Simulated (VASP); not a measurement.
## Lattice of NaF across functionals and dispersion corrections

How close do the usual functionals, with and without dispersion, come to the cell of NaF? The levels: PBE, LDA, r2SCAN and PBE + D3(BJ). LASPH is on for some levels and off for others; the table marks which. The start is a cell from a database of measured crystal structures.

Program: VASP 6.6.1. Level of theory: PBE; plane waves and PAW (Na_pv, F), in the first sound run; inputs show where later runs differ. Results are calculated unless marked as measured.

**1. The starting structure**

Before any relaxation, the start is as follows. The structure is cubic, space group Fm-3m (No. 225). Conventional cell: a = 4.639 Å, b = 4.639 Å, c = 4.639 Å, α = 90.00°, β = 90.00°, γ = 90.00°. Nearest to Na lie 6 F at 2.32 Å. Nearest to F lie 6 Na at 2.32 Å. Farther neighbours and most contacts between anions are not listed.

Structure file:

```xyz
2
Lattice="0.0000 2.3196 2.3196 2.3196 0.0000 2.3196 2.3196 2.3196 0.0000" Properties=species:S:1:pos:R:3 pbc="T T T"
Na    0.0000    0.0000    0.0000
F     2.3196    2.3196    2.3196
```

**2. Relaxation with PBE**

The start need not lie at this functional's minimum. ISIF = 3 frees volume, shape and positions, and EDIFFG sets the threshold on forces and stress at which the search stops. PBE, the usual starting point, adds the gradient of the density.

File INCAR:

```
SYSTEM = NaF
PREC = Accurate
ENCUT = 560
EDIFF = 1E-06
NELM = 100
ISMEAR = -1
SIGMA = 0.05
LREAL = .FALSE.
ALGO = Normal
GGA = PE
NBANDS = 13
LORBIT = 11
LWAVE = .FALSE.
LCHARG = .FALSE.
KPAR = 2
IBRION = 2
NSW = 60
ISIF = 3
EDIFFG = -0.01
```

File POSCAR:

```
NaF
1.0
    0.0000000000      2.3195500000      2.3195500000
    2.3195500000      0.0000000000      2.3195500000
    2.3195500000      2.3195500000      0.0000000000
Na F
1 1
Direct
    0.0000000000      0.0000000000      0.0000000000
    0.5000000000      0.5000000000      0.5000000000
```

File KPOINTS:

```
Automatic mesh
0
Gamma
7 7 7
0 0 0
```

PAW data sets: Na_pv and F (PBE family, release 64).

Run with:

```
> mpirun -np 2 vasp_std
```

Log:

```text
[banner, memory and clock lines left out]
running    2 mpi-ranks, on    1 nodes
 distrk:  each k-point on    1 cores,    2 groups
 distr:  one band on    1 cores,    1 groups

 POSCAR found type information on POSCAR NaF
 POSCAR found :  2 types and       2 ions
 LDA part: xc-table for (Slater+PW92), standard interpolation
 POSCAR, INCAR and KPOINTS ok, starting setup
 FFT: planning ... GRIDC
 FFT: planning ... GRID_SOFT
 FFT: planning ... GRID
 WAVECAR not read
 entering main loop
       N       E                     dE             d eps       ncg     rms          rms(c)
DAV:   1     0.114411219873E+03    0.11441E+03   -0.79350E+03   525   0.133E+03
DAV:   2    -0.341824348385E+01   -0.11783E+03   -0.10707E+03   550   0.379E+02
DAV:   3    -0.940908476980E+01   -0.59908E+01   -0.59691E+01   635   0.780E+01
DAV:   4    -0.945826038937E+01   -0.49176E-01   -0.49171E-01   570   0.763E+00
DAV:   5    -0.945875790768E+01   -0.49752E-03   -0.49751E-03   640   0.782E-01    0.542E+00
DAV:   6    -0.857160845740E+01    0.88715E+00   -0.32800E+00   610   0.160E+01    0.183E+00
DAV:   7    -0.856122391229E+01    0.10385E-01   -0.29272E-02   540   0.218E+00    0.106E+00
DAV:   8    -0.856257207500E+01   -0.13482E-02   -0.29284E-02   530   0.367E+00    0.143E-01
DAV:   9    -0.856329714655E+01   -0.72507E-03   -0.42041E-03   605   0.628E-01    0.118E-01
DAV:  10    -0.856319277633E+01    0.10437E-03   -0.73025E-04   545   0.328E-01    0.141E-02
DAV:  11    -0.856319097061E+01    0.18057E-05   -0.24401E-05   585   0.763E-02    0.279E-03
DAV:  12    -0.856319129136E+01   -0.32074E-06   -0.14423E-06   590   0.156E-02
   1 F= -.85631913E+01 E0= -.85631913E+01  d E =-.856319E+01
 curvature:   0.00 expect dE= 0.000E+00 dE for cont linesearch  0.000E+00
 trial: gam= 0.00000 g(F)=  0.348E-59 g(S)=  0.596E-02 ort = 0.000E+00 (trialstep = 0.100E+01)
 search vector abs. value=  0.596E-02
 bond charge predicted
       N       E                     dE             d eps       ncg     rms          rms(c)
DAV:   1    -0.862308101287E+01   -0.59890E-01   -0.98656E-01   615   0.153E+01    0.186E+00
DAV:   2    -0.857237847452E+01    0.50703E-01   -0.18036E-01   643   0.430E+00    0.500E-01
DAV:   3    -0.856902518951E+01    0.33533E-02   -0.78206E-03   605   0.180E+00    0.256E-01
DAV:   4    -0.856759255408E+01    0.14326E-02   -0.10345E-03   605   0.109E+00    0.426E-02
DAV:   5    -0.856752379796E+01    0.68756E-04   -0.16298E-04   652   0.189E-01    0.105E-02
DAV:   6    -0.856751091075E+01    0.12887E-04   -0.22989E-05   605   0.831E-02    0.484E-03
DAV:   7    -0.856751067492E+01    0.23583E-06   -0.10534E-06   270   0.132E-02
   2 F= -.85675107E+01 E0= -.85675107E+01  d E =-.431938E-02
[...]
3 F= -.85684899E+01 E0= -.85684899E+01  d E =-.529859E-02
 curvature:  -0.82 expect dE=-0.790E-04 dE for cont linesearch -0.790E-04
 ZBRENT: extrapolating
 opt :   1.8063  next Energy=    -8.568584 (dE=-0.539E-02)
 bond charge predicted
       N       E                     dE             d eps       ncg     rms          rms(c)
DAV:   1    -0.857199830377E+01   -0.35084E-02   -0.59649E-02   615   0.372E+00    0.460E-01
DAV:   2    -0.856890516597E+01    0.30931E-02   -0.11302E-02   635   0.106E+00    0.123E-01
DAV:   3    -0.856870449087E+01    0.20068E-03   -0.47457E-04   605   0.457E-01    0.640E-02
DAV:   4    -0.856861363320E+01    0.90858E-04   -0.64856E-05   605   0.270E-01    0.106E-02
DAV:   5    -0.856860851751E+01    0.51157E-05   -0.10289E-05   605   0.472E-02    0.271E-03
DAV:   6    -0.856860755184E+01    0.96566E-06   -0.14354E-06   380   0.212E-02
   4 F= -.85686076E+01 E0= -.85686076E+01  d E =-.541626E-02
 curvature:  -0.97 expect dE=-0.345E-06 dE for cont linesearch -0.345E-06
 trial: gam= 0.00000 g(F)=  0.640E-58 g(S)=  0.355E-06 ort =-0.460E-04 (trialstep = 0.116E+01)
 search vector abs. value=  0.355E-06
 reached required accuracy - stopping structural energy minimisation
```

The job ended after 8.2 s (2 MPI ranks of Intel Xeon Platinum 8488C (Sapphire Rapids), shared host; peak memory 0.28 GiB; 16 s of CPU time).

The logs omit lines about the potential files and the build; timing stands in the text.

From OUTCAR (step 2):

```text
ion  position               nearest neighbor table
   1  0.000  0.000  0.000-   2 2.32   2 2.32   2 2.32   2 2.32   2 2.32   2 2.32
   2  0.500  0.500  0.500-   1 2.32   1 2.32   1 2.32   1 2.32   1 2.32   1 2.32

  LATTYP: Found a face centered cubic cell.
 ALAT       =     4.6391000000

 Subroutine GETGRP returns: Found 48 space group operations
 (whereof 48 operations were pure point group operations)

The static configuration has the point symmetry O_h .

 Found     20 irreducible k-points:

   k-points           NKPTS =     20   k-points in BZ     NKDIM =     20   number of bands    NBANDS=     13

   dimension x,y,z NGX =    28 NGY =   28 NGZ =   28
   dimension x,y,z NGXF=    56 NGYF=   56 NGZF=   56

   ENCUT  =  560.0 eV  41.16 Ry    6.42 a.u.   6.33  6.33  6.33*2*pi/ulx,y,z

   NELECT =      14.0000    total number of electrons

 k-points in reciprocal lattice and weights: Automatic mesh
   0.00000000  0.00000000  0.00000000       0.003
   0.14285714  0.00000000  0.00000000       0.023
   0.28571429  0.00000000  0.00000000       0.023
   0.42857143  0.00000000  0.00000000       0.023
   0.14285714  0.14285714  0.00000000       0.017
   0.28571429  0.14285714  0.00000000       0.070
   0.42857143  0.14285714  0.00000000       0.070
  -0.42857143  0.14285714  0.00000000       0.070
  -0.28571429  0.14285714  0.00000000       0.070
[...]
-0.42857143  0.42857143  0.14285714       0.070
  -0.28571429  0.42857143  0.14285714       0.070

 average (electrostatic) potential at core
       1 -47.1749       2 -77.5838

 E-fermi :  -1.2075

 k-point     1 :       0.0000    0.0000    0.0000
  band No.  band energies     occupation
    ...
      3     -21.3252      2.00000
      4     -21.3252      2.00000
      5      -2.2553      2.00000
      6      -2.2553      2.00000
      7      -2.2553      2.00000
      8       3.8301      0.00000
      9      16.4299      0.00000
     10      16.4299      0.00000
     11      16.4299      0.00000
     12      19.2116      0.00000
    ...

 k-point     2 :       0.1429    0.0000    0.0000
  band No.  band energies     occupation
    ...
      3     -21.3273      2.00000
      4     -21.0086      2.00000
      5      -2.6097      2.00000
      6      -2.3004      2.00000
      7      -2.3004      2.00000
      8       4.5109      0.00000
      9      14.3985      0.00000
     10      16.7119      0.00000
     11      16.7119      0.00000
     12      20.6075      0.00000
    ...

 k-point     3 :       0.2857    0.0000    0.0000
  band No.  band energies     occupation
    ...
      3     -21.3319      2.00000
      4     -20.7210      2.00000
      5      -3.2618      2.00000
      6      -2.3999      2.00000
      7      -2.3999      2.00000
      8       6.0877      0.00000
      9      12.1045      0.00000
     10      17.2373      0.00000
     11      17.2373      0.00000
     12      19.9785      0.00000
    ...

  Total       -0.0022161     -0.0022161     -0.0022161      0.0000000     -0.0000000      0.0000000
  in kB       -0.1370457     -0.1370457     -0.1370457      0.0000000     -0.0000000      0.0000000
  external PRESSURE =      -0.1370457 kB  Pullay stress =       0.0000000 kB

  energy-cutoff  :      560.00
  volume of cell :       25.91
      direct lattice vectors                 reciprocal lattice vectors
     0.000000000  2.348561732  2.348561732    -0.212896256  0.212896256  0.212896256
     2.348561732  0.000000000  2.348561732     0.212896256 -0.212896256  0.212896256
     2.348561732  2.348561732  0.000000000     0.212896256  0.212896256 -0.212896256

 POSITION                                       TOTAL-FORCE (eV/Angst)
 -----------------------------------------------------------------------------------
      2.34856      4.69712      2.34856         0.000000      0.000000      0.000000
      2.34856      2.34856      2.34856        -0.000000     -0.000000     -0.000000
 -----------------------------------------------------------------------------------
    total drift:                                0.000000      0.000000      0.000000

  FREE ENERGIE OF THE ION-ELECTRON SYSTEM (eV)
  ---------------------------------------------------
  free  energy   TOTEN  =        -8.5686075518 eV

  energy  without entropy=       -8.5686075517  energy(sigma->0) =       -8.56860755

 reached required accuracy - stopping structural energy minimisation

 total charge
# of ion       s       p       d       tot
------------------------------------------
    1        0.047   5.990   0.000   6.037
    2        1.726   4.374   0.000   6.100
--------------------------------------------------
tot          1.773  10.364   0.000  12.137

[... 3 further parts left out ...]
```

CONTCAR:

```
NaF
   1.00000000000000
     0.0000000000000000    2.3485617317233891    2.3485617317233891
     2.3485617317233891    0.0000000000000000    2.3485617317233891
     2.3485617317233891    2.3485617317233891    0.0000000000000000
  Na              F
     1     1
Direct
     1.0000000000000000    0.0000000000000000    1.0000000000000000
     0.5000000000000000    0.5000000000000000    0.5000000000000000
```

The gap is read on the k-mesh alone, so it is an upper bound where the band edges lie off the mesh. The run keeps the 48 symmetry operations of its start, so it cannot find a distortion of lower symmetry.

Step by step:

```
step  energy less that of the first step (eV)  largest force (eV/Å)  pressure (GPa)  volume (Å³)
   1                                   0.0000                0.0000            1.84        24.96
   2                                  -0.0043                0.0000            0.75        25.48
   3                                  -0.0053                0.0000            0.23        25.78
   4                                  -0.0054                0.0000           -0.01        25.91
```

```
conventional cell, symmetrised  before  after  change
                         a (Å)   4.639  4.697  +1.3 %
                         b (Å)   4.639  4.697  +1.3 %
                         c (Å)   4.639  4.697  +1.3 %
              volume (Å³/atom)   12.48  12.95  +3.8 %
```

Final coordinates:

```xyz
2
Lattice="0.0000 2.3486 2.3486 2.3486 0.0000 2.3486 2.3486 2.3486 0.0000" Properties=species:S:1:pos:R:3 pbc="T T T"
Na    0.0000    0.0000    0.0000
F     2.3486    2.3486    2.3486
```

Numbers from this step:

```yaml
electrons: 14
bands: 13
irreducible_k_points: 20
symmetry_operations: 48
free_energy_toten: -8.569 eV
fermi_energy: -1.208 eV
pressure: -0.01370 GPa
metallic: no
valence_top_at_k: 0, 0, 0
conduction_bottom_at_k: 0, 0, 0
least_direct_gap_at_k: 0, 0, 0
scf_cycles_over_all_ionic_steps: 32
gap_on_the_k_mesh: 6.085 eV
least_direct_gap_on_the_k_mesh: 6.085 eV
```

It ends with forces that vanish by symmetry and a pressure of -0.01 GPa. The volume lies +3.8 % from that of the database's start. The conventional cell has a = 4.697 Å.

[end of part 1 of 2]

[Lines on the potential files, build, host, timing and source positions are cut from VASP's logs without a mark.]

[Logs are printed without paths, hosts, clocks, repeated set-up lines and the standing remarks that a program may print on its own settings, such as how far it seeks lower states.]

[Hosts, paths, dates, database ids (printed as entryN), source tags and the programs' standing remarks are cut or masked in the printed files.]

[A measured line is paired with the nearest computed mode of its activity, which favours agreement.]

[In band tables of VASP the shares of atoms and orbitals are scaled to a sum of 1 inside the atoms' spheres.]
